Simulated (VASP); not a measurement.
# A VASP study of Te (r2SCAN + rVV10): structure first, properties next, part 2 of 7

How well does r2SCAN + rVV10 reproduce what experiment finds for Te? The cell is relaxed first, and properties follow on it. The start is a cell from a database of measured crystal structures.

VASP 6.6.1, plane waves and PAW; the level of theory is named at each step.

So far, gap on the k-mesh (eV): step 2 (full relaxation (r2SCAN + rVV10)) 0.336. The relaxed cell has a = 4.483, c = 5.945 Å (conventional setting).

### Step 3. Second relaxation

Level of this step: r2SCAN with rVV10; plane waves and PAW (Te) (VASP).

A relaxation keeps the plane waves of the cell it began with, so it is repeated from the new cell, on a basis made for it.

Input file INCAR:

```
SYSTEM = Te
PREC = Accurate
ENCUT = 400
EDIFF = 1E-06
NELM = 100
ISMEAR = 0
SIGMA = 0.05
LREAL = .FALSE.
ALGO = Normal
METAGGA = R2SCAN
LUSE_VDW = .TRUE.
IVDW_NL = 2
BPARAM = 11.95
CPARAM = 0.0093
LASPH = .TRUE.
NBANDS = 15
LORBIT = 11
LWAVE = .FALSE.
LCHARG = .FALSE.
KPAR = 2
IBRION = 2
NSW = 60
ISIF = 3
EDIFFG = -0.01
```

Input file POSCAR:

```
Te
1.0
    4.4833029524      0.0000000000      0.0000000000
   -2.2416514762      3.8826542496      0.0000000000
    0.0000000000      0.0000000000      5.9449296644
Te
3
Direct
    0.2646617998      0.0000000000      0.3333333333
    0.0000000000      0.2646617998      0.6666666667
    0.7353382002      0.7353382002      0.0000000000
```

Input file KPOINTS:

```
Automatic mesh
0
Gamma
6 6 4
0 0 0
```

PAW data sets: Te (PBE family, release 64).

Launch:

```
$ mpirun -np 2 vasp_std
```

Log:

```text
[banner, memory and clock lines left out]
running    2 mpi-ranks, on    1 nodes
 distrk:  each k-point on    1 cores,    2 groups
 distr:  one band on    1 cores,    1 groups

 POSCAR found type information on POSCAR Te
 POSCAR found :  1 types and       3 ions
 [... a notice as in an earlier step ...]

 [... a notice as in an earlier step ...]

 LDA part: xc-table for (None), standard interpolation
 POSCAR, INCAR and KPOINTS ok, starting setup
 FFT: planning ... GRIDC
 FFT: planning ... GRID_SOFT
 FFT: planning ... GRID
 WAVECAR not read
 entering main loop
       N       E                     dE             d eps       ncg     rms          rms(c)
Total rVV10 correction in eV:      0.4842237    27.8910393
Total rVV10 correction in eV:      0.4842237    27.8910393
DAV:   1    -0.859190670753E+00   -0.85919E+00   -0.58069E+03   720   0.803E+02
DAV:   2    -0.745395678907E+02   -0.73680E+02   -0.70321E+02   995   0.132E+02
DAV:   3    -0.787627256984E+02   -0.42232E+01   -0.42098E+01   846   0.367E+01
DAV:   4    -0.788235535070E+02   -0.60828E-01   -0.60823E-01  1048   0.532E+00
DAV:   5    -0.788243159318E+02   -0.76242E-03   -0.76242E-03   888   0.510E-01    0.994E+00
Total rVV10 correction in eV:      0.4823080    27.8910391
Total rVV10 correction in eV:      0.4823080    27.8910391
DAV:   6    -0.757168027007E+02    0.31075E+01   -0.49888E-01   741   0.509E+00    0.736E+00
Total rVV10 correction in eV:      0.4924048    27.8910391
Total rVV10 correction in eV:      0.4924048    27.8910391
DAV:   7    -0.757392975662E+02   -0.22495E-01   -0.94249E-02   937   0.210E+00    0.249E+00
Total rVV10 correction in eV:      0.4894662    27.8910391
Total rVV10 correction in eV:      0.4894662    27.8910391
DAV:   8    -0.757361195439E+02    0.31780E-02   -0.15820E-02   811   0.770E-01    0.157E-01
Total rVV10 correction in eV:      0.4896902    27.8910391
Total rVV10 correction in eV:      0.4896902    27.8910391
DAV:   9    -0.757362207584E+02   -0.10121E-03   -0.68073E-04  1010   0.159E-01    0.102E-01
Total rVV10 correction in eV:      0.4903013    27.8910391
Total rVV10 correction in eV:      0.4903013    27.8910391
DAV:  10    -0.757363851824E+02   -0.16442E-03   -0.16410E-04   839   0.961E-02    0.386E-02
Total rVV10 correction in eV:      0.4905986    27.8910391
Total rVV10 correction in eV:      0.4905986    27.8910391
DAV:  11    -0.757364115906E+02   -0.26408E-04   -0.49292E-05   909   0.503E-02    0.201E-02
Total rVV10 correction in eV:      0.4906003    27.8910391
Total rVV10 correction in eV:      0.4906003    27.8910391
DAV:  12    -0.757364113623E+02    0.22829E-06   -0.45478E-06   867   0.135E-02
Total rVV10 correction in eV:      0.4906087    27.8910391
Total rVV10 correction in eV:      0.4906087    27.8910391
Total rVV10 correction in eV:      0.4906080    27.8910391
Total rVV10 correction in eV:      0.4906080    27.8910391
   1 F= -.75736411E+02 E0= -.75736411E+02  d E =-.757364E+02
 curvature:   0.00 expect dE= 0.000E+00 dE for cont linesearch  0.000E+00
 trial: gam= 0.00000 g(F)=  0.177E-05 g(S)=  0.198E-04 ort = 0.000E+00 (trialstep = 0.100E+01)
 search vector abs. value=  0.216E-04
 reached required accuracy - stopping structural energy minimisation
```

The job ended after 50 s (2 MPI ranks of Intel Xeon 6975P-C (Granite Rapids), shared host; peak memory 0.65 GiB).

Parts of OUTCAR (step 3):

```text
  LATTYP: Found a hexagonal cell.
 ALAT       =     4.4833029524
 C/A-ratio  =     1.3260156022

 Found     24 irreducible k-points:

   ENCUT  =  400.0 eV  29.40 Ry    5.42 a.u.   7.31  7.31  9.69*2*pi/ulx,y,z

   NELECT =      18.0000    total number of electrons

 E-fermi :   5.7444

 k-point     1 :       0.0000    0.0000    0.0000
  band No.  band energies     occupation
    ...
      5       2.7110      2.00000
      6       2.7110      2.00000
      7       3.8688      2.00000
      8       3.8688      2.00000
      9       4.7538      2.00000
     10       6.7127      0.00000
     11       6.7127      0.00000
     12       7.3612      0.00000
     13      10.8924      0.00000
     14      10.8924      0.00000
    ...

 k-point     2 :       0.1667    0.0000    0.0000
  band No.  band energies     occupation
    ...
      5       2.0007      2.00000
      6       2.3568      2.00000
      7       4.2719      2.00000
      8       4.6052      2.00000
      9       4.7622      2.00000
     10       6.5732      0.00000
     11       6.6650      0.00000
     12       7.2463      0.00000
     13      10.3337      0.00000
     14      10.9290      0.00000
    ...

  Total       -0.0201505     -0.0201505     -0.0205354      0.0000000      0.0000000      0.0000000
  in kB       -0.3119766     -0.3119766     -0.3179359      0.0000000      0.0000000      0.0000000
  external PRESSURE =      -0.3139630 kB  Pullay stress =       0.0000000 kB

  energy-cutoff  :      400.00
  volume of cell :      103.48
      direct lattice vectors                 reciprocal lattice vectors
     4.483302952  0.000000000  0.000000000     0.223049839  0.128777884  0.000000000
    -2.241651476  3.882654250  0.000000000     0.000000000  0.257555769  0.000000000
     0.000000000  0.000000000  5.944929664     0.000000000  0.000000000  0.168210569

 POSITION                                       TOTAL-FORCE (eV/Angst)
 -----------------------------------------------------------------------------------
      1.18656      0.00000      1.98164        -0.003499      0.000000      0.000000
     -0.59328      1.02759      3.96329         0.001750     -0.003030     -0.000000
      1.64837      2.85506      0.00000         0.001750      0.003030      0.000000
 -----------------------------------------------------------------------------------
    total drift:                                0.000000      0.000000      0.000000

  FREE ENERGIE OF THE ION-ELECTRON SYSTEM (eV)
  ---------------------------------------------------
  free  energy   TOTEN  =       -75.7364113623 eV

  energy  without entropy=      -75.7364113485  energy(sigma->0) =      -75.73641136

[... 6 parts as in an earlier step ...]

[... 7 further parts left out ...]
```

Little changed from the start: no atom moved by 0.005 Å and no cell edge by 0.1 %.

This step gave:

```yaml
free_energy_toten: -75.7364 eV
pressure: -0.03140 GPa
scf_cycles_over_all_ionic_steps: 12
gap_on_the_k_mesh: 0.3360 eV
least_direct_gap_on_the_k_mesh: 0.3360 eV
```

It ends with a largest force of 0.003 eV/Å and a pressure of -0.03 GPa. The volume moved by under 0.01 %: the run met its threshold at the first step.

### Step 4. Density, ELF and potential (r2SCAN + rVV10)

The relaxed cell gets a fresh self-consistent run, on a basis set for its own volume, to fix the density and to check the remaining stress.

Edit INCAR of step 3 so:

```diff
@@ -18,7 +18,5 @@
 LWAVE = .FALSE.
-LCHARG = .FALSE.
-KPAR = 2
-IBRION = 2
-NSW = 60
-ISIF = 3
-EDIFFG = -0.01
+LCHARG = .TRUE.
+ISIF = 2
+LELF = .TRUE.
+LVHAR = .TRUE.
```

POSCAR is that of step 3.

KPOINTS is that of step 3.

Launch:

```
$ mpirun -np 2 vasp_std
```

Log:

```text
[banner, memory and clock lines left out]
running    2 mpi-ranks, on    1 nodes
 distrk:  each k-point on    2 cores,    1 groups
 distr:  one band on    1 cores,    2 groups

 POSCAR found type information on POSCAR Te
 POSCAR found :  1 types and       3 ions
 [... a notice as in an earlier step ...]

 [... a notice as in an earlier step ...]

 LDA part: xc-table for (None), standard interpolation
|                                                                             |
|           W    W    AA    RRRRR   N    N  II  N    N   GGGG   !!!           |
|           W    W   A  A   R    R  NN   N  II  NN   N  G    G  !!!           |
|           W    W  A    A  R    R  N N  N  II  N N  N  G       !!!           |
|           W WW W  AAAAAA  RRRRR   N  N N  II  N  N N  G  GGG   !            |
|           WW  WW  A    A  R   R   N   NN  II  N   NN  G    G                |
|           W    W  A    A  R    R  N    N  II  N    N   GGGG   !!!           |
|                                                                             |
|     The number of bands has been changed from the values supplied in        |
|     The orbitals not found in the WAVECAR file will be initialized with     |
|     random numbers, which is usually adequate. For correlated               |
|     calculations, however, you should redo the groundstate calculation.     |
|     I found NBANDS = 15. Now, NBANDS = 16.                                  |
|                                                                             |

 POSCAR, INCAR and KPOINTS ok, starting setup
 FFT: planning ... GRIDC
 FFT: planning ... GRID_SOFT
 FFT: planning ... GRID
 WAVECAR not read
 entering main loop
       N       E                     dE             d eps       ncg     rms          rms(c)
Total rVV10 correction in eV:      0.4842237    27.8910393
DAV:   1    -0.637065174997E+01   -0.63707E+01   -0.56471E+03   768   0.741E+02
DAV:   2    -0.750096600130E+02   -0.68639E+02   -0.64676E+02  1040   0.126E+02
DAV:   3    -0.787686776917E+02   -0.37590E+01   -0.37474E+01   968   0.331E+01
DAV:   4    -0.788231902350E+02   -0.54513E-01   -0.54510E-01  1112   0.471E+00
DAV:   5    -0.788243036514E+02   -0.11134E-02   -0.11134E-02  1008   0.590E-01    0.995E+00
Total rVV10 correction in eV:      0.4823077    27.8910391
DAV:   6    -0.757167857209E+02    0.31075E+01   -0.47740E-01   816   0.478E+00    0.732E+00
Total rVV10 correction in eV:      0.4922968    27.8910391
DAV:   7    -0.757391894293E+02   -0.22404E-01   -0.88843E-02  1032   0.195E+00    0.236E+00
Total rVV10 correction in eV:      0.4894968    27.8910391
DAV:   8    -0.757361297391E+02    0.30597E-02   -0.14391E-02   872   0.704E-01    0.145E-01
Total rVV10 correction in eV:      0.4897244    27.8910391
DAV:   9    -0.757362295267E+02   -0.99788E-04   -0.65322E-04  1096   0.149E-01    0.949E-02
Total rVV10 correction in eV:      0.4903232    27.8910391
DAV:  10    -0.757363878987E+02   -0.15837E-03   -0.16226E-04   856   0.894E-02    0.345E-02
Total rVV10 correction in eV:      0.4905986    27.8910391
DAV:  11    -0.757364117814E+02   -0.23883E-04   -0.41958E-05  1016   0.438E-02    0.184E-02
Total rVV10 correction in eV:      0.4906019    27.8910391
DAV:  12    -0.757364113761E+02    0.40525E-06   -0.39015E-06   952   0.119E-02
Total rVV10 correction in eV:      0.4906085    27.8910391
Total rVV10 correction in eV:      0.4906087    27.8910391
   1 F= -.75736411E+02 E0= -.75736411E+02  d E =-.138065E-07
```

It took 40 s on 2 MPI ranks; peak memory 0.47 GiB; 78 s of CPU time.

Parts of OUTCAR (step 4):

```text
 Found     24 irreducible k-points:

   k-points           NKPTS =     24   k-points in BZ     NKDIM =     24   number of bands    NBANDS=     16

   NELECT =      18.0000    total number of electrons

 E-fermi :   5.7444

 k-point     1 :       0.0000    0.0000    0.0000
  band No.  band energies     occupation
    ...
      5       2.7110      2.00000
      6       2.7110      2.00000
      7       3.8688      2.00000
      8       3.8688      2.00000
      9       4.7538      2.00000
     10       6.7128      0.00000
     11       6.7128      0.00000
     12       7.3612      0.00000
     13      10.8924      0.00000
     14      10.8924      0.00000
    ...

 k-point     3 :       0.3333    0.0000    0.0000
  band No.  band energies     occupation
    ...
      5       1.2603      2.00000
      6       1.8837      2.00000
      7       3.1812      2.00000
      8       4.5228      2.00000
      9       4.7074      2.00000
     10       6.6376      0.00000
     11       6.8135      0.00000
     12       8.5399      0.00000
     13       9.3045      0.00000
     14      11.8942      0.00000
    ...

  Total       -0.0202882     -0.0202882     -0.0205256      0.0000000      0.0000000      0.0000000
  in kB       -0.3141092     -0.3141092     -0.3177851      0.0000000      0.0000000      0.0000000
  external PRESSURE =      -0.3153345 kB  Pullay stress =       0.0000000 kB

 POSITION                                       TOTAL-FORCE (eV/Angst)
 -----------------------------------------------------------------------------------
      1.18656      0.00000      1.98164        -0.003495     -0.000000      0.000000
     -0.59328      1.02759      3.96329         0.001747     -0.003027     -0.000000
      1.64837      2.85506      0.00000         0.001747      0.003027     -0.000000
 -----------------------------------------------------------------------------------
    total drift:                                0.000000      0.000000      0.000000

  FREE ENERGIE OF THE ION-ELECTRON SYSTEM (eV)
  ---------------------------------------------------
  free  energy   TOTEN  =       -75.7364113761 eV

  energy  without entropy=      -75.7364113623  energy(sigma->0) =      -75.73641137

[... 11 parts as in an earlier step ...]

[... 3 further parts left out ...]
```

Numbers from this step:

```yaml
scf_cycles: 12
bands: 16
pressure: -0.03153 GPa
gap_on_the_k_mesh: 0.3361 eV
least_direct_gap_on_the_k_mesh: 0.3361 eV
```

Valence electrons inside each PAW sphere by angular momentum. Sphere charges, by row:

```
atom  s (e)  p (e)  d (e)  tot (e)
 Te1  1.435  1.836  0.043    3.314
 Te2  1.435  1.836  0.043    3.314
 Te3  1.435  1.836  0.043    3.314
```

Electrostatic potential energy in the ac plane at fractional y = 0.000, with atoms of Te within 0.2 Å of it. With pseudopotentials it is smooth inside the atoms' cores, unlike the true potential.

Ten even steps from '_' (-85 eV) to '@' (4 eV), each cell a mean:
```
@@@@@@@@@@@@@@@@@@@@@@%%%%%%
@@@@@@@@@@@@@@@@@@@@@@@@%%%%
@@@@@@@@@@@@@@@@@@@@@@@@@@@@
@@@@@@@@@@@@@@@@@@@@@@@@@@@@
@@@@@@@@@@@@@@@@@@@@@@%%%%%%
@@@@@@@@@@@@@@@@@@@@@@%%%%%%
@@@@@@@@@@@@@@@@@@@@@@%%%%%%
@@@@@@@@@@@@@@@@@@@@@@@@%%@@
@@@@%%%%%%%%@@@@@@@@@@@@@@@@
@@%%++----++%%@@@@@@@@@@@@@@
%%++..____..++%%@@@@@@@@@@@@
%%==________==%%@@@@@@@@@@@@
%%++________++%%@@@@@@@@@@@@
@@##--....--##@@@@@@@@@@@@@@
@@%%##****##@@@@@@@@@@@@@@@@
@@@@@@@@@@@@@@@@@@@@@@@@@@@@
@@@@@@@@@@@@@@@@@@@@@@%%%%%%
@@@@@@@@@@@@@@@@@@@@@@%%%%%%
```
Columns run along a (4.5 Å; values clipped at the 3rd and 97th percentile), rows up along c (5.9 Å). Atoms in or near the plane, at fractional coordinates: Te at (0.26, 0.33).

Valence density in the ac plane at fractional y = 0.000, with atoms of Te within 0.2 Å of it. It is the smooth field of the valence electrons, not physical close to the nuclei.

Values in e/Å³, 18 rows by 14 columns, each cell a mean:
```
 0.26  0.17  0.09  0.05  0.03  0.02  0.03  0.05  0.10  0.19  0.30  0.39  0.41  0.36
 0.25  0.15  0.08  0.04  0.02  0.02  0.02  0.04  0.09  0.17  0.27  0.37  0.40  0.36
 0.24  0.15  0.08  0.04  0.02  0.02  0.02  0.04  0.08  0.15  0.25  0.35  0.39  0.35
 0.25  0.15  0.08  0.04  0.02  0.02  0.02  0.04  0.08  0.16  0.26  0.36  0.39  0.35
 0.26  0.16  0.09  0.05  0.03  0.02  0.03  0.05  0.10  0.18  0.29  0.38  0.41  0.36
 0.26  0.17  0.10  0.06  0.04  0.03  0.04  0.06  0.11  0.20  0.31  0.39  0.40  0.36
 0.27  0.20  0.14  0.11  0.08  0.06  0.06  0.07  0.11  0.19  0.29  0.36  0.37  0.34
 0.27  0.25  0.23  0.21  0.18  0.14  0.11  0.09  0.11  0.16  0.22  0.28  0.30  0.30
 0.28  0.32  0.37  0.38  0.36  0.30  0.21  0.14  0.11  0.12  0.15  0.19  0.22  0.24
 0.30  0.43  0.49  0.46  0.46  0.48  0.38  0.23  0.12  0.09  0.09  0.11  0.14  0.19
 0.32  0.45  0.38  0.11  0.13  0.41  0.48  0.31  0.14  0.08  0.06  0.07  0.10  0.17
 0.33  0.43  0.21 -0.30 -0.27  0.24  0.50  0.36  0.16  0.07  0.05  0.05  0.09  0.16
 0.33  0.45  0.30 -0.08 -0.05  0.34  0.49  0.34  0.15  0.07  0.05  0.06  0.09  0.17
 0.31  0.45  0.47  0.36  0.38  0.48  0.43  0.26  0.13  0.08  0.08  0.09  0.12  0.18
 0.29  0.37  0.44  0.46  0.45  0.40  0.28  0.17  0.11  0.10  0.12  0.15  0.18  0.22
 0.27  0.27  0.27  0.26  0.24  0.19  0.14  0.10  0.11  0.14  0.20  0.25  0.27  0.28
 0.27  0.21  0.17  0.14  0.11  0.09  0.07  0.08  0.11  0.18  0.27  0.34  0.35  0.32
 0.26  0.18  0.12  0.08  0.05  0.04  0.04  0.06  0.11  0.20  0.30  0.39  0.39  0.35
```
Columns run along a (4.5 Å), rows up along c (5.9 Å). Atoms in or near the plane, at fractional coordinates: Te at (0.26, 0.33).

ELF in the ac plane at fractional y = 0.000, with atoms of Te within 0.2 Å of it. It is the smooth field of the valence electrons, not physical close to the nuclei.

Values, 18 rows by 14 columns, each cell a mean:
```
0.59 0.46 0.28 0.12 0.05 0.03 0.05 0.19 0.47 0.67 0.75 0.76 0.73 0.68
0.59 0.44 0.26 0.10 0.04 0.02 0.04 0.12 0.31 0.50 0.64 0.71 0.73 0.70
0.59 0.43 0.24 0.09 0.03 0.01 0.03 0.08 0.21 0.38 0.55 0.67 0.72 0.69
0.59 0.44 0.25 0.10 0.03 0.02 0.03 0.10 0.26 0.44 0.59 0.70 0.72 0.70
0.59 0.45 0.27 0.11 0.04 0.02 0.05 0.17 0.41 0.61 0.71 0.74 0.73 0.69
0.58 0.46 0.29 0.14 0.07 0.04 0.06 0.20 0.53 0.74 0.80 0.79 0.74 0.67
0.60 0.50 0.38 0.28 0.22 0.16 0.10 0.17 0.48 0.76 0.84 0.82 0.75 0.68
0.62 0.57 0.55 0.54 0.52 0.45 0.28 0.19 0.33 0.64 0.79 0.79 0.73 0.67
0.63 0.68 0.72 0.73 0.75 0.73 0.59 0.34 0.22 0.39 0.61 0.68 0.64 0.61
0.66 0.75 0.77 0.77 0.80 0.84 0.81 0.63 0.28 0.18 0.27 0.38 0.42 0.50
0.65 0.73 0.72 0.67 0.73 0.83 0.86 0.78 0.44 0.14 0.09 0.15 0.26 0.44
0.64 0.70 0.64 0.54 0.63 0.80 0.87 0.82 0.55 0.16 0.05 0.07 0.18 0.41
0.65 0.72 0.69 0.62 0.69 0.82 0.87 0.81 0.50 0.14 0.06 0.10 0.21 0.42
0.66 0.75 0.76 0.75 0.79 0.84 0.84 0.70 0.34 0.15 0.18 0.27 0.35 0.48
0.64 0.72 0.76 0.77 0.79 0.80 0.72 0.47 0.22 0.27 0.46 0.56 0.56 0.56
0.62 0.61 0.62 0.63 0.63 0.57 0.39 0.22 0.27 0.56 0.75 0.77 0.71 0.66
0.60 0.52 0.43 0.37 0.33 0.25 0.15 0.17 0.43 0.73 0.83 0.81 0.75 0.68
0.58 0.47 0.32 0.18 0.12 0.07 0.07 0.19 0.54 0.76 0.82 0.80 0.74 0.67
```
Columns run along a (4.5 Å), rows up along c (5.9 Å). Atoms in or near the plane, at fractional coordinates: Te at (0.26, 0.33).

In this run the pressure is -0.03 GPa, small enough to go on.

(Continued in part 3 of 7.)

[Lines on the potential files, build, host, timing and source positions are cut from VASP's logs without a mark.]

[Logs are printed without paths, hosts, clocks, repeated set-up lines and the standing remarks that a program may print on its own settings, such as how far it seeks lower states.]

[Hosts, paths, dates, database ids (printed as entryN), source tags and the programs' standing remarks are cut or masked in the printed files.]

[A measured line is paired with the nearest computed mode of its activity, which favours agreement.]

[In band tables of VASP the shares of atoms and orbitals are scaled to a sum of 1 inside the atoms' spheres.]
